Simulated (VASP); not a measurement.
# Si (a cell with a defect) in VASP: further runs

The runs below take Si (a cell with a defect) through single point, with PBE+D3(BJ).

All numbers are computed with VASP 6.6.1; they aren't measurements. Logs are shortened: lines on timing, memory, paths and dates and some standing lists are left out, and cuts for length are marked.

**1. The cell of the first run**

The cell holds a defect, 63 atoms: a = 10.860 Å, b = 10.860 Å, c = 10.860 Å, α = 90.00°, β = 90.00°, γ = 90.00°.

**2. Single point, PBE+D3(BJ), collinear spin**

INCAR reads:

```
PREC = Accurate
ENCUT = 400
EDIFF = 1E-6
ISMEAR = 0
SIGMA = 0.05
LREAL = Auto
LASPH = T
NELM = 200
ALGO = Normal
ISIF = 2
LWAVE = F
LCHARG = F
ISPIN = 2
MAGMOM = 0 0 0 0 0.16 0 0.16 0 0 0 0 0 0.16 0 0 0 0 0 0 0 0 0 0 0 0 0 0 0 0 0 0 0 0 0 0 0 0 0 0 0 0 0 0 0 0 0 0 0 0 0.16 0 0 0 0 0 0 0 0 0 0 0 0 0
LORBIT = 11
GGA = PE
IVDW = 12
NELECT = 253.0
NBANDS = 167
GGA_COMPAT = F
```

KPOINTS reads:

```
Automatic mesh
0
Gamma
  1 1 1
```

POSCAR reads:

```
Si
1.0
   10.8600000000      0.0000000000      0.0000000000
    0.0000000000     10.8600000000      0.0000000000
    0.0000000000      0.0000000000     10.8600000000
Si
63
Direct
    0.5026697974      0.0005209945      0.0026697053
    0.6327620626      0.1172379374      0.1327622468
    0.7494790055      0.2473302026      0.0026697053
    0.8747566298      0.3745240331      0.1252433702
    0.8672378453     -0.1172378453      0.1327621547
    0.8672377532      0.1172379374      0.3672379374
   -0.0026697053     -0.0005215470      0.0026697053
    0.1245240331      0.1247566298      0.1252430939
    0.2503116022      0.2496702578      0.0003298343
    0.3759251381      0.3740748619      0.1255587477
    0.5003297422      0.4996883978      0.0003298343
    0.6252433702      0.6254759669      0.1252430939
    0.7505215470      0.7526697053      0.0026697053
    0.2500000000      0.0000000921      0.2500000921
    0.3754760589      0.1247567219      0.3747567219
    0.5026695212      0.2473304788      0.2494788214
    0.6252432781      0.3745239411      0.3747567219
    0.7499999079      0.5000000000      0.2500000921
    0.8747569061      0.6254759669      0.3747566298
    0.5026695212     -0.0005211786      0.4973304788
    0.6252432781      0.1247567219      0.6245239411
    0.7505211786      0.2473304788      0.4973304788
    0.8744412523      0.3740748619      0.6240748619
    0.7499999079      0.0000000921      0.7500000000
    0.8747569061      0.1247566298      0.8754759669
   -0.0003297422      0.5003111418      0.0003297422
    0.1240746777      0.6259253223      0.1255581031
    0.2496888582      0.7503297422      0.0003297422
    0.3754759669      0.8752433702      0.1252433702
   -0.0026697053      0.2473302026      0.2505209945
    0.1240744015      0.3740743094      0.3744416206
    0.2499997238      0.5000002762      0.2500003683
    0.3759256906      0.6259255985      0.3744416206
    0.5026697974      0.7526697053      0.2505209945
    0.6327620626      0.8827622468      0.3672379374
   -0.0026697053      0.0005209945      0.4973302026
    0.1240744015      0.1244416206      0.6240743094
    0.2496886740      0.2496702578      0.4996702578
    0.3749785451      0.3750214549      0.6250214549
    0.5003297422      0.5003113260      0.4996702578
    0.6255583794      0.6259255985      0.6240743094
    0.7494790055      0.7526697053      0.4973302026
    0.8747566298      0.8752433702      0.6245240331
    0.2499997238      0.0000003683      0.7500002762
    0.3759256906      0.1244416206      0.8759255985
    0.5003297422      0.2496702578      0.7503113260
    0.6255583794      0.3740743094      0.8759255985
    0.7499996317      0.5000002762      0.7500002762
    0.8744418969      0.6259253223      0.8759253223
   -0.0026697053      0.7526697053      0.2494784530
    0.1245240331      0.8752430939      0.3747566298
   -0.0003298343      0.4996883978      0.4996702578
    0.1250213628      0.6249786372      0.6250210866
    0.2503116022      0.7503298343      0.4996702578
    0.3759251381      0.8755587477      0.6240748619
   -0.0003298343      0.2496702578      0.7496883978
    0.1250213628      0.3750210866      0.8749786372
    0.2499999079      0.5000000921      0.7500000921
    0.3749789134      0.6249786372      0.8749786372
    0.5003297422      0.7503298343      0.7496883978
    0.6252433702      0.8752430939      0.8754759669
   -0.0003297422      0.7503297422      0.7503111418
    0.1240746777      0.8755581031      0.8759253223
```

Potentials or basis: VASP PAW PBE potentials, release 64 (Si).

Launch:

```sh
> cat potpaw_PBE.64/Si/POTCAR > POTCAR
> mpirun -np 1 vasp_gam > vasp.out
```

OUTCAR:

```text
PREC = Accurate
   ENCUT = 400
   EDIFF = 1E-6
   ISMEAR = 0
   LREAL = Auto
   LASPH = T
   NELM = 200
   ISIF = 2
   ISPIN = 2
   LORBIT = 11
   GGA = PE
   IVDW = 12
   NELECT = 253.0
 IVDW          = 12

 ion  position               nearest neighbor table
   1  0.503  0.001  0.003-  29 2.35  61 2.35   2 2.37  45 2.37
   2  0.633  0.117  0.133-  16 2.37   3 2.37   1 2.37
   3  0.749  0.247  0.003-   4 2.35  25 2.35   2 2.37  47 2.37
   4  0.875  0.375  0.125-  18 2.35   3 2.35  30 2.35  26 2.36
   5  0.867  0.883  0.133-   7 2.37  13 2.37  50 2.37
   6  0.867  0.117  0.367-  22 2.37  30 2.37  36 2.37
   7  0.997  0.999  0.003-   8 2.35  25 2.35   5 2.37  63 2.37
   8  0.125  0.125  0.125-  14 2.35  30 2.35   7 2.35   9 2.36
   9  0.250  0.250  0.000-  45 2.35  10 2.35   8 2.36  57 2.36
  10  0.376  0.374  0.126-   9 2.35  11 2.35  32 2.36  16 2.37
  11  0.500  0.500  0.000-  47 2.35  10 2.35  12 2.36  59 2.36
  12  0.625  0.625  0.125-  18 2.35  34 2.35  13 2.35  11 2.36
[... 49 lines left out ...]
  62  1.000  0.750  0.750-  49 2.35  63 2.35  43 2.36  53 2.36
  63  0.124  0.876  0.876-  28 2.35  62 2.35  44 2.36   7 2.37

  LATTYP: Found a simple cubic cell.
 ALAT       =    10.8600000000

  Lattice vectors:

 A1 = (  10.8600000000,   0.0000000000,   0.0000000000)
 A2 = (   0.0000000000,  10.8600000000,   0.0000000000)
 A3 = (   0.0000000000,   0.0000000000,  10.8600000000)

Analysis of symmetry for initial positions (statically):
=====================================================================
 Subroutine PRICEL returns:
 Original cell was already a primitive cell.

 Routine SETGRP: Setting up the symmetry group for a
 simple cubic supercell.

 Subroutine GETGRP returns: Found 24 space group operations
 (whereof  2 operations were pure point group operations)
 out of a pool of 48 trial point group operations.

The static configuration has the point symmetry C_1h.
 The point group associated with its full space group is T_d .

Analysis of symmetry for dynamics (positions and initial velocities):
=====================================================================
 Subroutine PRICEL returns:
 Original cell was already a primitive cell.

 Routine SETGRP: Setting up the symmetry group for a
 simple cubic supercell.

 Subroutine GETGRP returns: Found 24 space group operations
 (whereof  2 operations were pure point group operations)
 out of a pool of 48 trial point group operations.

The dynamic configuration has the point symmetry C_1h.
 The point group associated with its full space group is T_d .

Analysis of structural, dynamic, and magnetic symmetry:
=====================================================================
 Subroutine PRICEL returns:
 Original cell was already a primitive cell.

 Routine SETGRP: Setting up the symmetry group for a
 simple cubic supercell.

 Subroutine GETGRP returns: Found  6 space group operations
 (whereof  2 operations were pure point group operations)
 out of a pool of 48 trial point group operations.

The overall configuration has the point symmetry C_1h.
 The point group associated with its full space group is C_3v.

 Subroutine INISYM returns: Found  6 space group operations
 (whereof  2 operations are pure point group operations),
 and found     1 'primitive' translations

----------------------------------------------------------------------------------------

                                     Primitive cell

  volume of cell :    1280.8241

  direct lattice vectors                    reciprocal lattice vectors
    10.860000000  0.000000000  0.000000000     0.092081031  0.000000000  0.000000000
     0.000000000 10.860000000  0.000000000     0.000000000  0.092081031  0.000000000
     0.000000000  0.000000000 10.860000000     0.000000000  0.000000000  0.092081031

  length of vectors
    10.860000000 10.860000000 10.860000000     0.092081031  0.092081031  0.092081031

  position of ions in fractional coordinates (direct lattice)
[... 175 lines left out ...]
   ENCUT  =  400.0 eV  29.40 Ry    5.42 a.u.  17.71 17.71 17.71*2*pi/ulx,y,z
   NELM   =    200;   NELMIN=  2; NELMDL= -5     # of ELM steps
   EDIFF  = 0.1E-05   stopping-criterion for ELM
   LREAL  =      T    real-space projection
   EDIFFG = 0.1E-04   stopping-criterion for IOM
   NSW    =      0    number of steps for IOM
   IBRION =     -1    ionic relax: 0-MD 1-quasi-New 2-CG
   NFREE  =      0    steps in history (QN), initial steepest desc. (CG)
   ISIF   =      2    stress and relaxation
   ISYM   =      2    0-nonsym 1-usesym 2-fastsym
   POTIM  = 0.5000    time-step for ionic-motion
   TEBEG  =    0.0;   TEEND  =   0.0 temperature during run
   PSTRESS=    0.0 pullay stress
   NELECT =     253.0000    total number of electrons
   NUPDOWN=      -1.0000    fix difference up-down
   EMIN   =  10.00;   EMAX   =-10.00  energy-range for DOS
   EFERMI =   0.00;   METHOD = LEGACY
   ISMEAR =     0;   SIGMA  =   0.05  broadening in eV -4-tet -1-fermi 0-gaus
   EFERMI_NEDOS =   21; number of points for ismear=-14 and -15
   IALGO  =     38    algorithm
   IMIX   =      4    mixing-type and parameters
     AMIX     =   0.40;   BMIX     =  1.00
     AMIX_MAG =   1.60;   BMIX_MAG =  1.00
  volume/ion in A,a.u.               =      20.33       137.20
  Fermi-wavevector in a.u.,A,eV,Ry     =   0.953422  1.801706 12.367880  0.909014
  Thomas-Fermi vector in A             =   2.082076
   LORBIT       =     11    0 simple, 1 ext, 2 COOP (PROOUT), +10 PAW based schemes
   GGA     = PE    functional components
   LHFCALC =     F    Hartree Fock is set to
   AEXX    =    0.0000 exact exchange contribution
   IVDW    =    12    specifies the selected vdW correction
   LEPSILON=     F    determine dielectric tensor
   LRPA    =     F    only Hartree local field effects (RPA)
 spin polarized calculation
 Gauss-broadening in eV      SIGMA  =   0.05
  energy-cutoff  :      400.00
  volume of cell :     1280.82
 maximum number of plane-waves:     11564
 NGX is ok and might be reduce to    70
   NGX = 35   NGY = 35   NGZ = 35

 number of electron     252.9999962 magnetization       3.0001688

 Free energy of the ion-electron system (eV)
  ---------------------------------------------------
  ext. energy  EPLUGINS =         0.00000000
  ---------------------------------------------------
  free energy    TOTEN  =      -325.79035365 eV

  energy without entropy =     -325.78989573  energy(sigma->0) =     -325.79012469

 E-fermi :   6.2996     XC(G=0):  -9.3506

 val. band max:        6.1853253054   @ k =   0.0000   0.0000   0.0000
 cond. band min:       6.4112038809   @ k =   0.0000   0.0000   0.0000
 fundamental gap:      0.2258785756
 Fermi energy:         6.2995795818

 spin component 1

 k-point     1 :       0.0000    0.0000    0.0000
  band No.  band energies     occupation
      1      -6.2276      1.00000
      2      -5.1829      1.00000
      3      -5.1829      1.00000
      4      -5.1580      1.00000
      5      -5.1580      1.00000
      6      -5.1580      1.00000
[... 130 lines left out ...]
    137       6.9030      0.00000
    138       6.9140      0.00000
 Fermi energy:         6.2995795818

 spin component 2

 k-point     1 :       0.0000    0.0000    0.0000
  band No.  band energies     occupation
      1      -6.1956      1.00000
      2      -5.1506      1.00000
      3      -5.1506      1.00000
      4      -5.1280      1.00000
      5      -5.1280      1.00000
      6      -5.1280      1.00000
[... 130 lines left out ...]
    137       6.9488      0.00000
    138       6.9855      0.00000
 [bands above 138 left out]

------------------------ aborting loop because EDIFF is reached ----------------------------------------

 Edisp (eV)  -19.96634

 E6    (eV) :   -11.6890

 E8    (eV) :    -8.2773

  FORCE on cell =-STRESS in cart. coord.  units (eV):
  Direction    XX          YY          ZZ          XY          YZ          ZX
  --------------------------------------------------------------------------------------
  -------------------------------------------------------------------------------------
  Total       5.50542     5.50542     5.50542    -0.00026     0.00026    -0.00026
  in kB       6.88670     6.88670     6.88670    -0.00033     0.00033    -0.00033
  external pressure =        6.89 kB  Pullay stress =        0.00 kB

 VOLUME and BASIS-vectors are now :
 -----------------------------------------------------------------------------
  energy-cutoff  :      400.00
  volume of cell :     1280.82
      direct lattice vectors                 reciprocal lattice vectors
    10.860000000  0.000000000  0.000000000     0.092081031  0.000000000  0.000000000
     0.000000000 10.860000000  0.000000000     0.000000000  0.092081031  0.000000000
     0.000000000  0.000000000 10.860000000     0.000000000  0.000000000  0.092081031

 POSITION                                       TOTAL-FORCE (eV/Angst)
 -----------------------------------------------------------------------------------
      5.45899      0.00566      0.02899         0.016058     -0.003180      0.016047
      6.87180      1.27320      1.44180        -0.015855      0.015855     -0.015883
      8.13934      2.68601      0.02899         0.003180     -0.016058      0.016047
      9.49986      4.06733      1.36014        -0.005379     -0.007257      0.005379
      9.41820      9.58680      1.44180         0.015838     -0.015838     -0.015838
      9.41820      1.27320      3.98820         0.015883      0.015855      0.015855
[... 55 lines left out ...]
     10.85642      8.14858      8.14838        -0.000587      0.000587     -0.005637
      1.34745      9.50856      9.51255         0.004796      0.003398     -0.004796
 -----------------------------------------------------------------------------------
    total drift:                               -0.000020      0.000020      0.000020

  FREE ENERGIE OF THE ION-ELECTRON SYSTEM (eV)
  ---------------------------------------------------
  free  energy   TOTEN  =      -345.7566906039 eV

  energy  without entropy=     -345.7562326780  energy(sigma->0) =     -345.75646164

 total charge

# of ion       s       p       d       tot
------------------------------------------
    1        0.740   0.950   0.000   1.690
    2        0.792   0.853   0.000   1.646
    3        0.740   0.950   0.000   1.690
    4        0.740   0.962   0.000   1.702
    5        0.792   0.853   0.000   1.646
    6        0.792   0.853   0.000   1.646
[... 55 lines left out ...]
   62        0.738   0.962   0.000   1.700
   63        0.744   0.950   0.000   1.694
--------------------------------------------------
tot         46.874  59.827   0.000 106.700

 magnetization (x)

# of ion       s       p       d       tot
------------------------------------------
    1        0.001   0.016   0.000   0.016
    2        0.048   0.111   0.000   0.159
    3        0.001   0.016   0.000   0.016
    4        0.001   0.001   0.000   0.002
    5        0.048   0.111   0.000   0.159
    6        0.048   0.111   0.000   0.159
[... 55 lines left out ...]
   62       -0.000   0.004   0.000   0.004
   63        0.002   0.013   0.000   0.016
--------------------------------------------------
tot          0.240   0.897   0.000   1.137
```

It took 7.4 min on 1 thread of Intel Xeon Platinum 8259CL at 2.50GHz (Skylake/Cascade Lake), shared host; peak memory 1 GiB.

What came out:

- Free energy: -345.7567 eV
- Largest force: 0.027 eV/Å
- Net moment: 3.00 μB per cell
- Site moments: Si +0.02, +0.16, +0.00, -0.00, +0.01 (each value once) μB
- Valence electrons inside the program's atomic spheres: Si 1.69, 1.65, 1.70 (each value once)
- Dispersion energy per atom: -0.317 eV

Forces in eV/Å, atoms in the order of the input:
```
Si   0.016 -0.003  0.016
Si  -0.016  0.016 -0.016
Si   0.003 -0.016  0.016
Si  -0.005 -0.007  0.005
Si   0.016 -0.016 -0.016
Si   0.016  0.016  0.016
Si  -0.016  0.003  0.016
Si  -0.007 -0.005  0.005
Si  -0.006 -0.001  0.001
Si  -0.005  0.005  0.003
Si   0.001  0.006  0.001
Si   0.005  0.007  0.005
Si  -0.003  0.016  0.016
Si   0.000  0.000  0.000
Si   0.007 -0.005 -0.005
Si   0.016 -0.016  0.003
Si   0.005 -0.007 -0.005
Si   0.000  0.000  0.000
Si  -0.005  0.007 -0.005
Si   0.016  0.003 -0.016
Si   0.005 -0.005 -0.007
Si  -0.003 -0.016 -0.016
Si  -0.003  0.005  0.005
Si   0.000  0.000  0.000
Si  -0.005 -0.005  0.007
Si  -0.001 -0.006  0.001
Si   0.005 -0.005  0.003
Si   0.006  0.001  0.001
Si   0.007  0.005  0.005
Si  -0.016 -0.016 -0.003
Si   0.005  0.005 -0.003
Si   0.000  0.000  0.000
Si  -0.005 -0.005 -0.003
Si   0.016  0.016 -0.003
Si  -0.016 -0.016  0.016
Si  -0.016 -0.003 -0.016
Si   0.005 -0.003  0.005
Si   0.006 -0.001 -0.001
Si   0.000  0.000  0.000
Si   0.001 -0.006 -0.001
Si   0.003 -0.005  0.005
Si   0.003  0.016 -0.016
Si  -0.005  0.005 -0.007
Si   0.000  0.000  0.000
Si  -0.005 -0.003 -0.005
Si   0.001 -0.001 -0.006
Si   0.003  0.005 -0.005
Si   0.000  0.000  0.000
Si  -0.003 -0.005 -0.005
Si  -0.016  0.016  0.003
Si  -0.007  0.005 -0.005
Si  -0.001  0.006 -0.001
Si   0.000  0.000  0.000
Si  -0.006  0.001 -0.001
Si  -0.005  0.003  0.005
Si  -0.001 -0.001  0.006
Si   0.000  0.000  0.000
Si   0.000  0.000  0.000
Si   0.000  0.000  0.000
Si   0.001  0.001  0.006
Si   0.005  0.005  0.007
Si  -0.001  0.001 -0.006
Si   0.005  0.003 -0.005
```

Levels at points of the mesh, in eV from the Fermi level:
Spin up:
```
           k point  band 124  band 125  band 126  band 127  band 128  band 129  band 130  band 131  band 132  band 133
(0.00, 0.00, 0.00)     -0.92     -0.92     -0.11     -0.11     -0.11      0.11      0.11      0.16      0.16      0.16
```
Spin down:
```tsv
k point	band 121	band 122	band 123	band 124	band 125	band 126	band 127	band 128	band 129	band 130
(0.00, 0.00, 0.00)	-1.70	-1.70	-0.81	-0.81	-0.81	0.14	0.14	0.14	0.14	0.14
```

Caveat: the k points lie up to 0.58 Å⁻¹ apart; the cell carries a net charge on a neutralising background, which shifts energy and pressure; the cell is charged against a uniform background, so pressure and absolute levels hang on convention.

[end of part 1 of 2]
